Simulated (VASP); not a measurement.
Calculation: SCAN meta-GGA, VASP's PBE PAW potentials (set 64) (plane waves; VASP).

A VASP calculation is set up with these files.

**INCAR**
```
! general
SYSTEM  = Yb
PREC    = Accurate
ENCUT   = 520   ! plane-wave cut-off (eV)
LREAL   = .FALSE.
LASPH   = .TRUE.   ! aspherical one-centre terms

! electronic loop
EDIFF   = 1E-6
NELM    = 100   ! most electronic steps
ALGO    = Normal   ! blocked Davidson
LMAXMIX = 6
LMIXTAU = .TRUE.

! smearing
ISMEAR  = 1   ! Methfessel-Paxton
SIGMA   = 0.1   ! width (eV)

! functional
METAGGA = SCAN

! ions
IBRION  = 2   ! conjugate gradients
NSW     = 60   ! most ionic steps
ISIF    = 3
EDIFFG  = -0.01

! output
LWAVE   = .FALSE.
LCHARG  = .FALSE.
```

KPOINTS:
```
Automatic mesh
0
Gamma
10 10 10
0 0 0
```

File POSCAR:
```
Yb
1
    0.0000000000     2.7400000000     2.7400000000
    2.7400000000     0.0000000000     2.7400000000
    2.7400000000     2.7400000000     0.0000000000
Yb
1
Direct
  0.0000000000   0.0000000000   0.0000000000
```

POTCAR, in this order: Yb_2 (PBE.64 set). Program: vasp_std.

What VASP printed:

**OSZICAR**
```
...
DAV:   5    -0.504203789853E+02   -0.12283E-06   -0.12271E-06  1040   0.863E-03    0.807E+00
DAV:   6    -0.504087923297E+02    0.11587E-01   -0.58160E-01   752   0.720E+00    0.476E+00
DAV:   7    -0.505787713749E+02   -0.16998E+00   -0.12086E-01   752   0.402E+00    0.134E-01
DAV:   8    -0.504185990404E+02    0.16017E+00   -0.86806E-02   800   0.325E+00    0.142E-01
DAV:   9    -0.505059784519E+02   -0.87379E-01   -0.42924E-02   816   0.169E+00    0.103E-01
DAV:  10    -0.505075029324E+02   -0.15245E-02   -0.29787E-04  1000   0.176E-01    0.775E-02
DAV:  11    -0.505114355280E+02   -0.39326E-02   -0.16058E-02   752   0.188E+00    0.927E-02
DAV:  12    -0.505124668313E+02   -0.10313E-02   -0.37600E-04   792   0.281E-01    0.893E-02
DAV:  13    -0.505120146363E+02    0.45220E-03   -0.46860E-03   752   0.862E-01    0.103E-01
DAV:  14    -0.505113765799E+02    0.63806E-03   -0.12460E-02   752   0.105E+00    0.174E-01
DAV:  15    -0.505113746663E+02    0.19137E-05   -0.13901E-04  1064   0.113E-01    0.178E-01
DAV:  16    -0.505108587674E+02    0.51590E-03   -0.15685E-04   752   0.120E-01    0.177E-01
DAV:  17    -0.505095734687E+02    0.12853E-02   -0.20326E-03   752   0.513E-01    0.145E-01
DAV:  18    -0.505097658506E+02   -0.19238E-03   -0.94625E-04   752   0.335E-01    0.147E-01
DAV:  19    -0.505097315301E+02    0.34321E-04   -0.10365E-04   904   0.133E-01    0.142E-01
DAV:  20    -0.505096789303E+02    0.52600E-04   -0.46748E-06   848   0.191E-02    0.141E-01
DAV:  21    -0.505089872611E+02    0.69167E-03   -0.16326E-03   752   0.394E-01    0.161E-01
DAV:  22    -0.505102023779E+02   -0.12151E-02   -0.21075E-03   752   0.489E-01    0.179E-01
DAV:  23    -0.505109845299E+02   -0.78215E-03   -0.25505E-03   752   0.500E-01    0.279E-01
DAV:  24    -0.505108468838E+02    0.13765E-03   -0.34512E-04   784   0.136E-01    0.241E-01
DAV:  25    -0.505104728852E+02    0.37400E-03   -0.66163E-04   752   0.233E-01    0.166E-01
DAV:  26    -0.505103001394E+02    0.17275E-03   -0.55687E-04   752   0.302E-01    0.986E-02
DAV:  27    -0.505098708380E+02    0.42930E-03   -0.47366E-04   752   0.276E-01    0.565E-02
DAV:  28    -0.505095987043E+02    0.27213E-03   -0.42425E-04   752   0.259E-01    0.174E-02
DAV:  29    -0.505096946910E+02   -0.95987E-04   -0.21512E-04   752   0.176E-01    0.380E-02
DAV:  30    -0.505095417713E+02    0.15292E-03   -0.41852E-04   752   0.190E-01    0.198E-02
DAV:  31    -0.505095336988E+02    0.80725E-05   -0.13747E-05   936   0.506E-02    0.181E-02
DAV:  32    -0.505095418159E+02   -0.81170E-05   -0.16466E-05   752   0.412E-02    0.166E-02
DAV:  33    -0.505095236877E+02    0.18128E-04   -0.48132E-05   752   0.790E-02    0.630E-03
DAV:  34    -0.505095305665E+02   -0.68788E-05   -0.89859E-06   752   0.446E-02    0.177E-03
DAV:  35    -0.505095360504E+02   -0.54840E-05   -0.13070E-05   752   0.418E-02    0.174E-03
DAV:  36    -0.505095363609E+02   -0.31048E-06   -0.13164E-05   752   0.424E-02    0.333E-03
DAV:  37    -0.505095376862E+02   -0.13253E-05   -0.17057E-06   784   0.160E-02    0.126E-03
DAV:  38    -0.505095353854E+02    0.23008E-05   -0.18894E-07   424   0.644E-03    0.120E-03
DAV:  39    -0.505095344793E+02    0.90611E-06   -0.54605E-07   752   0.914E-03
   1 F= -.50509534E+02 E0= -.50509229E+02  d E =-.505095E+02
       N       E                     dE             d eps       ncg     rms          rms(c)
DAV:   1    -0.505926111144E+02   -0.83076E-01   -0.12249E+00   752   0.947E+00    0.114E+00
DAV:   2    -0.505493576009E+02    0.43254E-01   -0.11602E-01   752   0.357E+00    0.654E-01
DAV:   3    -0.505278576534E+02    0.21500E-01   -0.11781E-01   784   0.315E+00    0.118E-01
DAV:   4    -0.505262628337E+02    0.15948E-02   -0.40554E-02   752   0.234E+00    0.246E-01
DAV:   5    -0.505264690320E+02   -0.20620E-03   -0.21450E-04  1096   0.173E-01    0.265E-01
DAV:   6    -0.505244912814E+02    0.19778E-02   -0.79902E-03   752   0.971E-01    0.813E-02
DAV:   7    -0.505239449033E+02    0.54638E-03   -0.17920E-03   752   0.453E-01    0.615E-02
DAV:   8    -0.505239344497E+02    0.10454E-04   -0.34201E-05   784   0.646E-02    0.609E-02
DAV:   9    -0.505238996485E+02    0.34801E-04   -0.77747E-05   752   0.113E-01    0.216E-02
DAV:  10    -0.505239106748E+02   -0.11026E-04   -0.37127E-05   768   0.821E-02    0.102E-02
DAV:  11    -0.505239150616E+02   -0.43869E-05   -0.31150E-05   752   0.694E-02    0.428E-03
DAV:  12    -0.505239330396E+02   -0.17978E-04   -0.94220E-06   808   0.379E-02    0.586E-03
DAV:  13    -0.505239349399E+02   -0.19004E-05   -0.31339E-05   752   0.605E-02    0.200E-03
DAV:  14    -0.505239338550E+02    0.10849E-05   -0.17980E-06   768   0.164E-02    0.354E-04
DAV:  15    -0.505239342375E+02   -0.38254E-06   -0.87510E-07   752   0.117E-02
   2 F= -.50523934E+02 E0= -.50523809E+02  d E =-.143998E-01
       N       E                     dE             d eps       ncg     rms          rms(c)
DAV:   1    -0.505323732293E+02   -0.84394E-02   -0.11160E-01   752   0.288E+00    0.339E-01
DAV:   2    -0.505292356144E+02    0.31376E-02   -0.11704E-02   752   0.116E+00    0.197E-01
DAV:   3    -0.505290553312E+02    0.18028E-03   -0.22114E-02   752   0.146E+00    0.479E-02
DAV:   4    -0.505273727404E+02    0.16826E-02   -0.11271E-02   752   0.115E+00    0.780E-02
DAV:   5    -0.505274156158E+02   -0.42875E-04   -0.67818E-05  1024   0.932E-02    0.835E-02
DAV:   6    -0.505269699659E+02    0.44565E-03   -0.24790E-04   752   0.190E-01    0.399E-02
DAV:   7    -0.505268143585E+02    0.15561E-03   -0.42648E-04   752   0.287E-01    0.188E-02
DAV:   8    -0.505268139790E+02    0.37945E-06   -0.18848E-04   752   0.184E-01    0.190E-02
DAV:   9    -0.505268130379E+02    0.94111E-06   -0.10223E-06   832   0.121E-02
   3 F= -.50526813E+02 E0= -.50526709E+02  d E =-.172786E-01
       N       E                     dE             d eps       ncg     rms          rms(c)
DAV:   1    -0.505546477912E+02   -0.27834E-01   -0.45459E-01   752   0.581E+00    0.688E-01
DAV:   2    -0.505397890560E+02    0.14859E-01   -0.42341E-02   752   0.225E+00    0.400E-01
DAV:   3    -0.505346978070E+02    0.50912E-02   -0.59773E-02   776   0.237E+00    0.787E-02
DAV:   4    -0.505316592124E+02    0.30386E-02   -0.24473E-02   752   0.178E+00    0.151E-01
DAV:   5    -0.505320576334E+02   -0.39842E-03   -0.31884E-04  1008   0.215E-01    0.178E-01
DAV:   6    -0.505304957700E+02    0.15619E-02   -0.25801E-03   752   0.553E-01    0.214E-02
DAV:   7    -0.505304307980E+02    0.64972E-04   -0.64546E-04   752   0.358E-01    0.102E-02
DAV:   8    -0.505304145456E+02    0.16252E-04   -0.41302E-05   776   0.841E-02    0.111E-02
DAV:   9    -0.505304294932E+02   -0.14948E-04   -0.33751E-05   752   0.782E-02    0.337E-03
DAV:  10    -0.505304022417E+02    0.27251E-04   -0.67576E-05   752   0.112E-01    0.140E-03
DAV:  11    -0.505304046811E+02   -0.24394E-05   -0.15717E-06   824   0.176E-02    0.176E-03
DAV:  12    -0.505304071877E+02   -0.25066E-05   -0.11722E-06   752   0.164E-02    0.145E-03
DAV:  13    -0.505304080802E+02   -0.89251E-06   -0.18357E-06   752   0.194E-02
   4 F= -.50530408E+02 E0= -.50530291E+02  d E =-.208736E-01
       N       E                     dE             d eps       ncg     rms          rms(c)
DAV:   1    -0.505317718335E+02   -0.13646E-02   -0.23187E-02   752   0.132E+00    0.155E-01
DAV:   2    -0.505312958650E+02    0.47597E-03   -0.22026E-03   752   0.518E-01    0.901E-02
DAV:   3    -0.505315378434E+02   -0.24198E-03   -0.52449E-03   752   0.735E-01    0.210E-02
DAV:   4    -0.505310542648E+02    0.48358E-03   -0.29397E-03   752   0.585E-01    0.359E-02
DAV:   5    -0.505310848855E+02   -0.30621E-04   -0.22874E-05  1008   0.577E-02    0.401E-02
DAV:   6    -0.505308835396E+02    0.20135E-03   -0.40719E-05   752   0.901E-02    0.110E-02
DAV:   7    -0.505308218522E+02    0.61687E-04   -0.27209E-04   752   0.220E-01    0.337E-03
DAV:   8    -0.505308180164E+02    0.38357E-05   -0.12016E-05   752   0.461E-02    0.331E-03
DAV:   9    -0.505308180200E+02   -0.36326E-08   -0.22692E-08   456   0.226E-03
   5 F= -.50530818E+02 E0= -.50530683E+02  d E =-.212835E-01
```

OUTCAR:
```
------------------------ aborting loop because EDIFF is reached ----------------------------------------
  FORCE on cell =-STRESS in cart. coord.  units (eV):
  Direction    XX          YY          ZZ          XY          YZ          ZX
  --------------------------------------------------------------------------------------
  Total        0.0059747      0.0059747      0.0059747     -0.0000000     -0.0000000      0.0000000
  in kB        0.2567348      0.2567348      0.2567348     -0.0000000     -0.0000000      0.0000000
  external PRESSURE =       0.2567348 kB  Pullay stress =       0.0000000 kB
  volume of cell :       37.29
      direct lattice vectors                 reciprocal lattice vectors
     0.000000000  2.651572008  2.651572008    -0.188567385  0.188567385  0.188567385
     2.651572008  0.000000000  2.651572008     0.188567385 -0.188567385  0.188567385
     2.651572008  2.651572008 -0.000000000     0.188567385  0.188567385 -0.188567385
 POSITION                                       TOTAL-FORCE (eV/Angst)
 -----------------------------------------------------------------------------------
      0.00000      0.00000      0.00000         0.000000     -0.000000      0.000000
 -----------------------------------------------------------------------------------
    total drift:                               -0.000000     -0.000000     -0.000000
  FREE ENERGIE OF THE ION-ELECTRON SYSTEM (eV)
  ---------------------------------------------------
  free  energy   TOTEN  =       -50.5308180200 eV

  energy  without entropy=      -50.5304117768  energy(sigma->0) =      -50.53068261

 reached required accuracy - stopping structural energy minimisation
```
(Selected blocks of OUTCAR.)

File CONTCAR:
```
Yb
   1.00000000000000
     0.0000000000000000    2.6515720083384946    2.6515720083384946
     2.6515720083384946    0.0000000000000000    2.6515720083384946
     2.6515720083384946    2.6515720083384946   -0.0000000000000000
  Yb
     1
Direct
     0.0000000000000000    0.0000000000000000    0.0000000000000000
```

The 4f electrons are frozen in the core of the potential as the filled shell of divalent Yb, which has no moment, so the 4f levels are missing from the bands. Energy and stress use the plane-wave basis of the starting cell.

The crystal is Yb metal in the fcc structure. This run relaxes it. Symmetry was kept, so distortions that lower it aren't found.
